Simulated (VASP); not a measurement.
Output of a VASP run:

File OUTCAR:
```
 ion  position               nearest neighbor table
   1  0.000  0.000  0.500-   3 2.62   4 2.62   4 2.62   3 2.62   4 2.62   3 2.62   2 2.67   2 2.67
  LATTYP: Found a hexagonal cell.
 ALAT       =     3.9061231787
 C/A-ratio  =     1.3681818223
 Subroutine PRICEL returns:
 Original cell was already a primitive cell.
 Subroutine GETGRP returns: Found 24 space group operations
The static configuration has the point symmetry D_3d.
 The point group associated with its full space group is D_6h.
The dynamic configuration has the point symmetry D_3d.
The overall configuration has the point symmetry D_3d.
 Subroutine INISYM returns: Found 24 space group operations
 Subroutine IBZKPT returns following result:
 Found     48 irreducible k-points:

 Following reciprocal coordinates:
            Coordinates               Weight
  0.000000  0.000000  0.000000      1.000000
  0.111111  0.000000  0.000000      6.000000
  0.222222  0.000000  0.000000      6.000000
  0.333333  0.000000  0.000000      6.000000
  0.444444  0.000000  0.000000      6.000000
  0.111111  0.111111  0.000000      6.000000
  0.222222  0.111111  0.000000     12.000000
  0.333333  0.111111  0.000000     12.000000
  0.444444  0.111111  0.000000      6.000000
  0.222222  0.222222  0.000000      6.000000
  0.333333  0.222222  0.000000     12.000000
  0.333333  0.333333  0.000000      2.000000
  0.000000  0.000000  0.166667      2.000000
  0.111111  0.000000  0.166667     12.000000
  0.222222  0.000000  0.166667     12.000000
  0.333333  0.000000  0.166667     12.000000
  0.444444  0.000000  0.166667     12.000000
  0.111111  0.111111  0.166667     12.000000
  0.222222  0.111111  0.166667     24.000000
  0.333333  0.111111  0.166667     24.000000
  0.444444  0.111111  0.166667     12.000000
  0.222222  0.222222  0.166667     12.000000
  0.333333  0.222222  0.166667     24.000000
  0.333333  0.333333  0.166667      4.000000
  0.000000  0.000000  0.333333      2.000000
  0.111111  0.000000  0.333333     12.000000
  0.222222  0.000000  0.333333     12.000000
  0.333333  0.000000  0.333333     12.000000
  0.444444  0.000000  0.333333     12.000000
  0.111111  0.111111  0.333333     12.000000
  0.222222  0.111111  0.333333     24.000000
  0.333333  0.111111  0.333333     24.000000
  0.444444  0.111111  0.333333     12.000000
  0.222222  0.222222  0.333333     12.000000
  0.333333  0.222222  0.333333     24.000000
  0.333333  0.333333  0.333333      4.000000
  0.000000  0.000000  0.500000      1.000000
  0.111111  0.000000  0.500000      6.000000
  0.222222  0.000000  0.500000      6.000000
  0.333333  0.000000  0.500000      6.000000
   k-points           NKPTS =     48   k-points in BZ     NKDIM =     48   number of bands    NBANDS=     25
   number of dos      NEDOS =    301   number of ions     NIONS =      4
   total plane-waves  NPLWV =  31360
   dimension x,y,z NGX =    28 NGY =   28 NGZ =   40
   dimension x,y,z NGXF=    56 NGYF=   56 NGZF=   80
   ions per type =               2   2
   PREC   = accura    normal or accurate (medium, high low for compatibility)
   ISTART =      0    job   : 0-new  1-cont  2-samecut
   ICHARG =      2    charge: 1-file 2-atom 10-const
   ISPIN  =      2    spin polarized calculation?
   LNONCOLLINEAR =      F non collinear calculations
   LSORBIT =      F    spin-orbit coupling
   INIWAV =      1    electr: 0-lowe 1-rand  2-diag
   ENCUT  =  500.0 eV  36.75 Ry    6.06 a.u.   7.12  7.12  9.74*2*pi/ulx,y,z
   NELM   =    100;   NELMIN=  2; NELMDL= -5     # of ELM steps
   EDIFF  = 0.1E-05   stopping-criterion for ELM
   LREAL  =      F    real-space projection
   NLSPLINE    = F    spline interpolate recip. space projectors
   LMAXMIX     =    4 max onsite mixed and CHGCAR
   VOSKOWN=      0    Vosko Wilk Nusair interpolation
   EDIFFG = -.2E-01   stopping-criterion for IOM
   NSW    =     40    number of steps for IOM
...
```

**OSZICAR**
```
...
DAV:   3    -0.282231823244E+02    0.44437E+01   -0.22679E+01  4975   0.518E+01    0.605E+00
DAV:   4    -0.281660385325E+02    0.57144E-01   -0.11396E+00  4887   0.650E+00    0.302E+00
DAV:   5    -0.281168433502E+02    0.49195E-01   -0.10719E-01  5375   0.300E+00    0.176E+00
DAV:   6    -0.281083799155E+02    0.84634E-02   -0.32618E-02  5433   0.129E+00    0.562E-01
DAV:   7    -0.281068861524E+02    0.14938E-02   -0.71503E-03  5292   0.806E-01    0.153E-01
DAV:   8    -0.281068633810E+02    0.22771E-04   -0.65420E-04  5286   0.235E-01    0.743E-02
DAV:   9    -0.281068641787E+02   -0.79763E-06   -0.40258E-05  5175   0.582E-02    0.263E-02
DAV:  10    -0.281068660834E+02   -0.19047E-05   -0.67245E-06  5114   0.234E-02    0.134E-02
DAV:  11    -0.281068646725E+02    0.14109E-05   -0.18996E-06  3203   0.133E-02    0.529E-03
DAV:  12    -0.281068640225E+02    0.64999E-06   -0.52636E-07  2458   0.642E-03
   2 F= -.24032325E+02 E0= -.24031630E+02  d E =-.216303E-01  mag=     4.2784
       N       E                     dE             d eps       ncg     rms          rms(c)
DAV:   1    -0.291622193895E+02   -0.10554E+01   -0.10372E+01  4944   0.403E+01    0.922E+00
DAV:   2    -0.295646117871E+02   -0.40239E+00   -0.13726E+01  5161   0.409E+01    0.106E+01
DAV:   3    -0.282884933883E+02    0.12761E+01   -0.35844E+00  5076   0.206E+01    0.136E+00
DAV:   4    -0.282840338053E+02    0.44596E-02   -0.16112E-01  5084   0.237E+00    0.965E-01
DAV:   5    -0.282759325545E+02    0.81013E-02   -0.27744E-02  5344   0.132E+00    0.347E-01
DAV:   6    -0.282761564102E+02   -0.22386E-03   -0.97360E-04  5256   0.270E-01    0.162E-01
DAV:   7    -0.282762135004E+02   -0.57090E-04   -0.13322E-04  5252   0.880E-02    0.846E-02
DAV:   8    -0.282762108916E+02    0.26089E-05   -0.57236E-05  5286   0.606E-02    0.296E-02
DAV:   9    -0.282762138016E+02   -0.29100E-05   -0.15464E-05  4901   0.248E-02    0.155E-02
DAV:  10    -0.282762148967E+02   -0.10951E-05   -0.46239E-06  3468   0.202E-02    0.491E-03
DAV:  11    -0.282762151998E+02   -0.30307E-06   -0.36385E-07  2418   0.454E-03
   3 F= -.24067374E+02 E0= -.24067474E+02  d E =-.566799E-01  mag=     4.5796
       N       E                     dE             d eps       ncg     rms          rms(c)
DAV:   1    -0.282892490927E+02   -0.13034E-01   -0.46113E-02  4989   0.264E+00    0.599E-01
DAV:   2    -0.282902946942E+02   -0.10456E-02   -0.52214E-02  5082   0.255E+00    0.681E-01
DAV:   3    -0.282854603401E+02    0.48344E-02   -0.14620E-02  5070   0.139E+00    0.833E-02
DAV:   4    -0.282854336149E+02    0.26725E-04   -0.55043E-04  4886   0.114E-01    0.601E-02
DAV:   5    -0.282853973906E+02    0.36224E-04   -0.12576E-04  5371   0.106E-01    0.146E-02
DAV:   6    -0.282853971601E+02    0.23053E-06   -0.30422E-06  4611   0.142E-02
   4 F= -.24067433E+02 E0= -.24067597E+02  d E =-.567382E-01  mag=     4.5875
       N       E                     dE             d eps       ncg     rms          rms(c)
DAV:   1    -0.282823177050E+02    0.30797E-02   -0.76297E-03  4988   0.107E+00    0.246E-01
DAV:   2    -0.282825063109E+02   -0.18861E-03   -0.87775E-03  5082   0.104E+00    0.279E-01
DAV:   3    -0.282816871358E+02    0.81918E-03   -0.24667E-03  5078   0.572E-01    0.346E-02
DAV:   4    -0.282816819176E+02    0.52181E-05   -0.95125E-05  4900   0.477E-02    0.246E-02
DAV:   5    -0.282816749826E+02    0.69351E-05   -0.22217E-05  5394   0.439E-02    0.640E-03
DAV:   6    -0.282816749624E+02    0.20149E-07   -0.47638E-07  2439   0.576E-03
   5 F= -.24067447E+02 E0= -.24067587E+02  d E =-.567521E-01  mag=     4.5845
```

File OUTCAR:
```
------------------------ aborting loop because EDIFF is reached ----------------------------------------
  FORCE on cell =-STRESS in cart. coord.  units (eV):
  Direction    XX          YY          ZZ          XY          YZ          ZX
  --------------------------------------------------------------------------------------
  Total        4.2422265      4.2422266      4.2110826      0.0000000     -0.0000000      0.0000000
  in kB      100.6643733    100.6643777     99.9253561      0.0000000     -0.0000000      0.0000000
  external PRESSURE =       0.4180357 kB  Pullay stress =     100.0000000 kB
  volume of cell :       67.52
      direct lattice vectors                 reciprocal lattice vectors
     1.924328863 -3.333035435  0.000000000     0.259830848 -0.150013407 -0.000000000
     1.924328863  3.333035435 -0.000000000     0.259830848  0.150013407  0.000000000
     0.000000000 -0.000000000  5.263558043     0.000000000  0.000000000  0.189985556
 POSITION                                       TOTAL-FORCE (eV/Angst)
 -----------------------------------------------------------------------------------
      0.00000     -0.00000      2.63178        -0.000000     -0.000000     -0.000000
      0.00000     -0.00000      0.00000         0.000000     -0.000000     -0.000000
      1.92433      1.11101      1.31589         0.000000     -0.000000      0.000000
      1.92433     -1.11101      3.94767        -0.000000      0.000000     -0.000000
 -----------------------------------------------------------------------------------
    total drift:                                0.000000      0.000000     -0.000000
  FREE ENERGIE OF THE ION-ELECTRON SYSTEM (eV)
  ---------------------------------------------------
  free  energy   TOTEN  =       -28.2816749624 eV

  energy  without entropy=      -28.2820949489  energy(sigma->0) =      -28.28181496
  enthalpy is  TOTEN    =       -24.0674467091 eV   P V=        4.2142282533

 total charge

# of ion       s       p       d       tot
------------------------------------------
    1        0.327   6.312   5.259  11.897
    2        0.327   6.312   5.259  11.897
    3        1.112   1.368   0.086   2.566
    4        1.112   1.368   0.086   2.566
--------------------------------------------------
tot          2.878  15.360  10.688  28.926

 magnetization (x)

# of ion       s       p       d       tot
------------------------------------------
    1        0.023   0.025   2.278   2.326
    2        0.023   0.025   2.278   2.326
    3       -0.012  -0.089   0.006  -0.095
    4       -0.012  -0.089   0.006  -0.095
--------------------------------------------------
tot          0.023  -0.128   4.568   4.463

 reached required accuracy - stopping structural energy minimisation
```
(Selected blocks of OUTCAR.)

POSCAR:
```
MnSb
1
    1.9530615582    -3.3828019211     0.0000000000
    1.9530615582     3.3828019211     0.0000000000
    0.0000000000     0.0000000000     5.3442867287
Mn Sb
2 2
Direct
  0.0000000000   0.0000000000   0.5000000000
  0.0000000000   0.0000000000   0.0000000000
  0.3333330000   0.6666670000   0.2500000000
  0.6666670000   0.3333330000   0.7500000000
```

Write an INCAR and KPOINTS that could have produced this output.

This is not unique; one that fits is the input of the run itself, PBEsol GGA, plane waves, VASP's PBE PAW potentials (set 64).

**KPOINTS**
```
Automatic mesh
0
G
  9 9 6
0 0 0
```

**INCAR**
```
SYSTEM = MnSb
PREC = Accurate
ENCUT = 500
EDIFF = 1E-6
NELM = 100
ALGO = Normal
LREAL = .FALSE.
LASPH = .TRUE.
ISMEAR = 1
SIGMA = 0.1
GGA = PS
LMAXMIX = 4
ISPIN = 2
MAGMOM = 2.8 2.8 -0.1 -0.1
LORBIT = 10
LWAVE = .FALSE.
LCHARG = .FALSE.
IBRION = 2
ISIF = 3
NSW = 40
EDIFFG = -0.02
PSTRESS = 100
```

POTCAR, in this order: Mn_pv Sb (PBE.64 set). Program: vasp_std.

Energy and stress use the plane-wave basis of the starting cell.

The compound is MnSb in the NiAs type structure. This run relaxes it under an external pressure of 10 GPa. Symmetry was kept, so distortions that lower it aren't found.
